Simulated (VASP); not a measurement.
Method: PBE GGA, VASP's PBE PAW potentials (set 64) (plane waves; VASP).

The input files of a VASP run:

KPOINTS:
```
Automatic mesh
0
Gamma
5 5 1
0 0 0
```

### POSCAR
```
Pd16C
1
    5.5764177466    -0.0000000000    -0.0000000000
   -0.0000000000     5.5764177466     0.0000000000
    0.0000000000     0.0000000000    20.1058707861
Pd C
16 1
Direct
  0.2500000000   0.2491163465   0.3547493394
  0.7500000000   0.2492461329   0.3549689044
  0.2500000000   0.7508836535   0.3547493394
  0.7500000000   0.7507538671   0.3549689044
  0.0001940649   0.0000000000   0.4520466138
  0.4998059351   0.0000000000   0.4520466138
  0.0007319084   0.5000000000   0.4514142717
  0.4992680916   0.5000000000   0.4514142717
  0.2500000000   0.2494721469   0.5493362384
  0.7500000000   0.2475678188   0.5503949225
  0.2500000000   0.7505278531   0.5493362384
  0.7500000000   0.7524321812   0.5503949225
  0.9921685751   0.0000000000   0.6516681469
  0.5078314249   0.0000000000   0.6516681469
  0.0031810341   0.5000000000   0.6462904436
  0.4968189659   0.5000000000   0.6462904436
  0.2500000000   0.0000000000   0.7066462384
```

INCAR:
```
ALGO  =  Normal
DIPOL  =  0.5 0.5 0.5
EDIFF  =  1E-5
EDIFFG  =  -0.03
ENCUT  =  400
GGA  =  PE
IBRION  =  2
IDIPOL  =  3
ISIF  =  2
ISMEAR  =  1
LASPH  =  .TRUE.
LCHARG  =  .FALSE.
LDIPOL  =  .TRUE.
LMAXMIX  =  4
LREAL  =  .FALSE.
LWAVE  =  .TRUE.
NELM  =  100
NELMIN  =  4
NSW  =  120
PREC  =  Normal
SIGMA  =  0.1
SYSTEM  =  Pd16C
```

POTCAR, in this order: Pd C (PBE.64 set). Program: vasp_std.

Output of the run:

OSZICAR:
```
       N       E                     dE             d eps       ncg     rms          rms(c)
DAV:   1     0.950571418758E+03    0.95057E+03   -0.65989E+04  1764   0.119E+03
DAV:   2    -0.317198380208E+02   -0.98229E+03   -0.92298E+03  2024   0.282E+02
DAV:   3    -0.878235896796E+02   -0.56104E+02   -0.51103E+02  2096   0.613E+01
DAV:   4    -0.900619473349E+02   -0.22384E+01   -0.21904E+01  2182   0.126E+01
DAV:   5    -0.901412912567E+02   -0.79344E-01   -0.79163E-01  2224   0.238E+00    0.292E+01
DAV:   6    -0.871402642911E+02    0.30010E+01   -0.25415E+01  1976   0.268E+01    0.175E+01
DAV:   7    -0.103160017074E+03   -0.16020E+02   -0.36611E+01  2104   0.556E+01    0.296E+01
DAV:   8    -0.899312589602E+02    0.13229E+02   -0.34952E+01  2572   0.444E+01    0.172E+01
DAV:   9    -0.874855797300E+02    0.24457E+01   -0.20184E+01  2034   0.249E+01    0.140E+01
DAV:  10    -0.852986493656E+02    0.21869E+01   -0.55124E+00  1936   0.166E+01    0.501E+00
DAV:  11    -0.853007467949E+02   -0.20974E-02   -0.29590E+00  1978   0.963E+00    0.482E+00
DAV:  12    -0.850872369977E+02    0.21351E+00   -0.93337E-01  1954   0.744E+00    0.323E+00
DAV:  13    -0.851006565739E+02   -0.13420E-01   -0.48091E-01  2010   0.484E+00    0.252E+00
DAV:  14    -0.850721863052E+02    0.28470E-01   -0.23360E-01  1958   0.355E+00    0.256E+00
DAV:  15    -0.850485023619E+02    0.23684E-01   -0.78477E-02  2042   0.199E+00    0.180E+00
DAV:  16    -0.850223608272E+02    0.26142E-01   -0.56943E-02  1988   0.159E+00    0.854E-01
DAV:  17    -0.850173594976E+02    0.50013E-02   -0.23455E-02  1944   0.101E+00    0.669E-01
DAV:  18    -0.850131310921E+02    0.42284E-02   -0.82128E-03  1928   0.624E-01    0.270E-01
DAV:  19    -0.850126761324E+02    0.45496E-03   -0.39773E-03  2086   0.316E-01    0.215E-01
DAV:  20    -0.850124271424E+02    0.24899E-03   -0.24167E-03  1974   0.283E-01    0.136E-01
DAV:  21    -0.850120990232E+02    0.32812E-03   -0.69509E-04  1878   0.150E-01    0.610E-02
DAV:  22    -0.850120784912E+02    0.20532E-04   -0.14678E-04  1964   0.545E-02    0.550E-02
DAV:  23    -0.850121998351E+02   -0.12134E-03   -0.15927E-04  1804   0.749E-02    0.463E-02
DAV:  24    -0.850122798709E+02   -0.80036E-04   -0.63833E-05  1504   0.473E-02    0.187E-02
DAV:  25    -0.850124255536E+02   -0.14568E-03   -0.21880E-05  1434   0.191E-02    0.108E-02
DAV:  26    -0.850126270901E+02   -0.20154E-03   -0.18384E-05  1424   0.146E-02    0.116E-02
DAV:  27    -0.850127147072E+02   -0.87617E-04   -0.41255E-06  1168   0.976E-03    0.539E-03
DAV:  28    -0.850128053742E+02   -0.90667E-04   -0.38851E-06  1170   0.676E-03    0.383E-03
DAV:  29    -0.850128495338E+02   -0.44160E-04   -0.18812E-06  1102   0.411E-03    0.350E-03
DAV:  30    -0.850128653799E+02   -0.15846E-04   -0.10168E-06  1062   0.252E-03    0.148E-03
DAV:  31    -0.850128741792E+02   -0.87993E-05   -0.72531E-07  1050   0.178E-03
   1 F= -.85012874E+02 E0= -.85006536E+02  d E =-.850129E+02
       N       E                     dE             d eps       ncg     rms          rms(c)
DAV:   1    -0.850133844619E+02   -0.51908E-03   -0.57318E-01  1764   0.215E+00    0.190E-01
DAV:   2    -0.850160753044E+02   -0.26908E-02   -0.12507E-02  1986   0.524E-01    0.502E-01
DAV:   3    -0.850146690068E+02    0.14063E-02   -0.77654E-03  1940   0.569E-01    0.286E-01
DAV:   4    -0.850141624554E+02    0.50655E-03   -0.24043E-03  1982   0.340E-01    0.156E-01
DAV:   5    -0.850140671161E+02    0.95339E-04   -0.79890E-04  1930   0.192E-01    0.975E-02
DAV:   6    -0.850140385837E+02    0.28532E-04   -0.51108E-04  1936   0.159E-01    0.779E-02
DAV:   7    -0.850140116078E+02    0.26976E-04   -0.26790E-04  1922   0.112E-01    0.447E-02
DAV:   8    -0.850139927588E+02    0.18849E-04   -0.59895E-05  1632   0.665E-02    0.150E-02
DAV:   9    -0.850139907884E+02    0.19704E-05   -0.10673E-05  1004   0.223E-02
   2 F= -.85013991E+02 E0= -.85007662E+02  d E =-.111661E-02
       N       E                     dE             d eps       ncg     rms          rms(c)
DAV:   1    -0.850139904277E+02    0.23312E-05   -0.35862E-04  1768   0.549E-02    0.911E-03
DAV:   2    -0.850140196694E+02   -0.29242E-04   -0.54407E-05  1098   0.471E-02    0.576E-02
DAV:   3    -0.850139903996E+02    0.29270E-04   -0.55106E-05  1062   0.508E-02    0.114E-02
DAV:   4    -0.850139909748E+02   -0.57523E-06   -0.50693E-06   988   0.163E-02
   3 F= -.85013991E+02 E0= -.85007664E+02  d E =-.111680E-02
       N       E                     dE             d eps       ncg     rms          rms(c)
DAV:   1    -0.850140950469E+02   -0.10465E-03   -0.53719E-01  1764   0.205E+00    0.139E-01
DAV:   2    -0.850185619377E+02   -0.44669E-02   -0.14487E-02  1908   0.624E-01    0.684E-01
DAV:   3    -0.850147467774E+02    0.38152E-02   -0.72437E-03  1934   0.550E-01    0.116E-01
DAV:   4    -0.850149236291E+02   -0.17685E-03   -0.13200E-03  1898   0.235E-01    0.183E-01
DAV:   5    -0.850147111648E+02    0.21246E-03   -0.44012E-04  1900   0.140E-01    0.782E-02
DAV:   6    -0.850147197210E+02   -0.85562E-05   -0.20591E-04  1940   0.925E-02    0.706E-02
DAV:   7    -0.850146865144E+02    0.33207E-04   -0.15422E-04  1960   0.858E-02    0.254E-02
DAV:   8    -0.850146818055E+02    0.47090E-05   -0.30170E-05  1214   0.393E-02
   4 F= -.85014682E+02 E0= -.85008281E+02  d E =-.690831E-03
```

OUTCAR:
```
------------------------ aborting loop because EDIFF is reached ----------------------------------------
  FORCE on cell =-STRESS in cart. coord.  units (eV):
  Direction    XX          YY          ZZ          XY          YZ          ZX
  --------------------------------------------------------------------------------------
  Total       -6.4599525     -7.9400282     -1.1121110      0.0000000      0.0000000      0.0000000
  in kB      -16.5541322    -20.3469415     -2.8498713      0.0000000      0.0000000      0.0000000
  external PRESSURE =     -13.2503150 kB  Pullay stress =       0.0000000 kB
  volume of cell :      625.22
      direct lattice vectors                 reciprocal lattice vectors
     5.576417747  0.000000000  0.000000000     0.179326594  0.000000000  0.000000000
     0.000000000  5.576417747  0.000000000     0.000000000  0.179326594  0.000000000
     0.000000000  0.000000000 20.105870786     0.000000000  0.000000000  0.049736717
 POSITION                                       TOTAL-FORCE (eV/Angst)
 -----------------------------------------------------------------------------------
      1.39410      1.38863      7.13420         0.000000     -0.001704      0.007584
      4.18231      1.39114      7.14237        -0.000000     -0.005787      0.004937
      1.39410      4.18779      7.13420         0.000000      0.001704      0.007584
      4.18231      4.18528      7.14237        -0.000000      0.005787      0.004937
      0.00005      5.57642      9.08801         0.007406      0.000000      0.006308
      2.78815      5.57642      9.08801        -0.007406      0.000000      0.006308
      5.57458      2.78821      9.07234         0.012275      0.000000     -0.004540
      2.79004      2.78821      9.07234        -0.012275      0.000000     -0.004540
      1.39410      1.39460     11.04044         0.000000      0.012583     -0.010658
      4.18231      1.38148     11.06425        -0.000000     -0.003109      0.000451
      1.39410      4.18181     11.04044         0.000000     -0.012583     -0.010658
      4.18231      4.19494     11.06425        -0.000000      0.003109      0.000451
      5.53400      5.57642     13.10394         0.002532      0.000000     -0.015361
      2.83063      5.57642     13.10394        -0.002532      0.000000     -0.015361
      0.01297      2.78821     12.99754        -0.009669      0.000000      0.008489
      2.77524      2.78821     12.99754         0.009669      0.000000      0.008489
      1.39410      5.57642     14.20559         0.000000      0.000000      0.005581
 -----------------------------------------------------------------------------------
    total drift:                                0.000000      0.000000     -0.011721
  FREE ENERGIE OF THE ION-ELECTRON SYSTEM (eV)
  ---------------------------------------------------
  free  energy   TOTEN  =       -85.0146818055 eV

  energy  without entropy=      -84.9954779134  energy(sigma->0) =      -85.00828051

 reached required accuracy - stopping structural energy minimisation
```
(Selected blocks of OUTCAR.)

File CONTCAR:
```
Pd16C
   1.00000000000000
     5.5764177465999998    0.0000000000000000    0.0000000000000000
     0.0000000000000000    5.5764177465999998    0.0000000000000000
     0.0000000000000000    0.0000000000000000   20.1058707860999988
  Pd              C
    16     1
Direct
     0.2500000000000000    0.2490183393142419    0.3548316128433628
     0.7500000000000000    0.2494684832139591    0.3552381307934890
     0.2500000000000000    0.7509816606857580    0.3548316128433628
     0.7500000000000000    0.7505315167860410    0.3552381307934890
     0.0000097929546043    1.0000000000000000    0.4520077207610032
     0.4999902070453957    1.0000000000000000    0.4520077207610032
     0.9996709151585381    0.5000000000000000    0.4512284347809741
     0.5003290848414619    0.5000000000000000    0.4512284347809741
     0.2500000000000000    0.2500894889517998    0.5491153382461078
     0.7500000000000000    0.2477358685169596    0.5502996051552084
     0.2500000000000000    0.7499105110482002    0.5491153382461078
     0.7500000000000000    0.7522641314830405    0.5502996051552084
     0.9923934176407535    1.0000000000000000    0.6517467110865288
     0.5076065823592465    1.0000000000000000    0.6517467110865288
     0.0023260684934736    0.5000000000000000    0.6464548133259994
     0.4976739315065264    0.5000000000000000    0.6464548133259994
     0.2500000000000000    1.0000000000000000    0.7065392658146692
```

At this cut-off the stress carries a Pulay error, which pulls relaxed volumes low.

The cell is a thin slab with vacuum, built from Pd (fcc): (100) face, C adsorbed on a bridge site. Symmetry keeps the C atom from moving sideways, so the small forces don't show that this site is a minimum; the fourfold hollow has to be compared.
